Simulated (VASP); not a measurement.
## A VASP 6.6.1 relaxation on KH

INCAR

```
LREAL = .FALSE.
IBRION = 2
LWAVE = .FALSE.
NSW = 30
PREC = Normal
EDIFFG = -5E-3
EDIFF = 1E-7
NELM = 75
NBANDS = 12
SIGMA = 0.02
GGA = CA
LASPH = .TRUE.
LCHARG = .FALSE.
ISMEAR = -1
ENCUT = 180
ISIF = 3
```

KPOINTS

```
KPOINTS created by Atomic Simulation Environment
0
Gamma
6 6 6
0 0 0
```

POSCAR

```
K  H
 1.0000000000000000
     0.0000000000000000    3.1042287845254091    3.1042287845254091
     3.1042287845254091    0.0000000000000000    3.1042287845254091
     3.1042287845254091    3.1042287845254091    0.0000000000000000
 K   H
   1   1
Cartesian
  0.0000000000000000 -0.0000000000000000 -0.0000000000000000
  1.5521143922627045  1.5521143922627045  1.5521143922627045
```

The recommended LDA PAW datasets give the neutral cell 10 valence electrons.

Command

```
mpirun -np 1 vasp_std
```

OSZICAR

```
N       E                     dE             d eps       ncg     rms          rms(c)
DAV:   1     0.119147194193E+02    0.11915E+02   -0.27007E+03   428   0.321E+02
DAV:   2    -0.514912694329E+01   -0.17064E+02   -0.16891E+02   472   0.948E+01
DAV:   3    -0.556042741226E+01   -0.41130E+00   -0.41072E+00   556   0.107E+01
DAV:   4    -0.556620914020E+01   -0.57817E-02   -0.57811E-02   500   0.137E+00
DAV:   5    -0.556637977563E+01   -0.17064E-03   -0.17063E-03   584   0.140E-01    0.384E+00
DAV:   6    -0.502577923319E+01    0.54060E+00   -0.50097E-01   428   0.222E+00    0.228E+00
DAV:   7    -0.489165970947E+01    0.13412E+00   -0.52328E-01   464   0.199E+00    0.917E-01
DAV:   8    -0.490053488532E+01   -0.88752E-02   -0.34101E-02   424   0.747E-01    0.313E-01
DAV:   9    -0.490183969536E+01   -0.13048E-02   -0.20781E-03   472   0.193E-01    0.120E-01
DAV:  10    -0.490189602785E+01   -0.56332E-04   -0.35317E-04   512   0.965E-02    0.288E-02
...
   3 F= -.50932105E+01 E0= -.50932105E+01  d E =-.191316E+00
       N       E                     dE             d eps       ncg     rms          rms(c)
DAV:   1    -0.509472721211E+01   -0.15167E-02   -0.38353E-02   424   0.172E+00    0.284E-01
DAV:   2    -0.509359606942E+01    0.11311E-02   -0.34736E-03   472   0.489E-01    0.115E-01
DAV:   3    -0.509327507115E+01    0.32100E-03   -0.98576E-04   572   0.221E-01    0.115E-01
DAV:   4    -0.509329679198E+01   -0.21721E-04   -0.10131E-04   568   0.439E-02    0.292E-02
DAV:   5    -0.509330043005E+01   -0.36381E-05   -0.51445E-05   628   0.395E-02    0.686E-03
DAV:   6    -0.509330055744E+01   -0.12739E-06   -0.45181E-07   444   0.512E-03    0.242E-03
DAV:   7    -0.509330046916E+01    0.88281E-07   -0.18168E-07   512   0.239E-03
   4 F= -.50933005E+01 E0= -.50933005E+01  d E =-.191406E+00
```

It converged. Results: relaxed cell vector lengths 4.090, 4.090, 4.090 Å; relaxed cell volume 48.38 Å³.

| ionic step | ΔE (meV/atom) | volume (Å³) | largest force (eV/Å) | pressure (GPa) | electronic steps |
| --- | --- | --- | --- | --- | --- |
| 1 | 0.0 | 59.83 | 0.000 | -5.33 | 15 |
| 2 | -87.8 | 51.61 | 0.000 | -1.55 | 9 |
| 3 | -95.7 | 48.62 | 0.000 | -0.12 | 10 |
| 4 | -95.7 | 48.38 | 0.000 | -0.01 | 7 |

Question: What is wrong with this input?

Answer: Cell relaxed at a low cutoff. On sound settings the LDA relaxation ends at 53.92 Å³.

Cost: the VASP run behind this (2 atoms in its input) took 2.6 s of wall time on one MPI rank of Intel Xeon 6975P-C. The host was shared, so the time is rough.
